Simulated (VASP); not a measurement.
```
CELL_PARAMETERS angstrom
      4.75925     0.00000     0.00000
      0.00000     4.75925     0.00000
      0.00000     0.00000     3.24252
ATOMIC_POSITIONS crystal
  Mn 0.00000 0.00000 0.00000
  Mn 0.50000 0.50000 0.50000
  F  0.30241 0.30241 0.00000
  F  0.80241 0.19759 0.50000
  F  0.19759 0.80241 0.50000
  F  0.69759 0.69759 0.00000
```
Starting moments (μB, in the order of the record's atoms Mn Mn F F F F): 4.5 -4.5 0.0 0.0 0.0 0.0.

Computed with PBEsol GGA, VASP's PBE PAW potentials (set 64) (plane waves; VASP). Numerical set-up: 620 eV cut-off, 5×5×7 Γ-centred mesh, Gaussian smearing of 0.050 eV, potentials Mn_pv F.

Energy and stress use the plane-wave basis of the starting cell. That cell is already compressed: its computed pressure is about 5 GPa.

Problem. The ions, cell shape and volume at an external pressure of 10.0 GPa are relaxed. Which structure does the run end with?

Solution. 
```
CELL_PARAMETERS angstrom
      4.68780     0.00000     0.00000
      0.00000     4.68780     0.00000
      0.00000     0.00000     3.21540
ATOMIC_POSITIONS crystal
  Mn 0.00000 0.00000 0.00000
  Mn 0.50000 0.50000 0.50000
  F  0.30218 0.30218 0.00000
  F  0.80218 0.19782 0.50000
  F  0.19782 0.80218 0.50000
  F  0.69782 0.69782 0.00000
```
Space group P4_2/mnm (136), at a tolerance of 0.03 Å. The cell ends with 0.00 μB, on the sites 4.47 -4.47 -0.03 0.03 0.03 -0.03 μB.

Problem. How do energy and volume change from the first to the last step?

Solution. The energy (σ→0) changes by +21.6 meV/atom and the volume by -3.8 %, in 8 ionic steps.

The compound is MnF2 in the rutile structure. This run relaxes it under an external pressure of 10 GPa. Symmetry was kept, so distortions that lower it aren't found.
